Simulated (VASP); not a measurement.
A 71-atom supercell of GaN (wurtzite) holds Mg on the Ga site with a neighbouring N vacancy in charge state -1. It is relaxed twice, with the total moment held at 1 and at 3 μB. These are PBE GGA, VASP's PBE PAW potentials (set 64) (plane waves; VASP) values and carry that method's errors. Settings: PREC = Normal, LREAL = Auto, ISYM = 0, NELECT = 283.0, EDIFF = 1E-5, 400 eV cut-off, 1×1×1 Γ-centred mesh, Gaussian smearing of 0.050 eV, potentials Ga N Mg.

The cell is charged, with a uniform compensating background. The supercell is sampled at Γ alone, which is coarse: total energies, pressure and levels can be off, energies of defects by several tenths of an eV.

Task: Which spin state lies lower, and by how much?

Result: The state with 1 μB lies lower, by 2.45 eV.

The cell is a supercell with a defect, built from GaN (wurtzite).
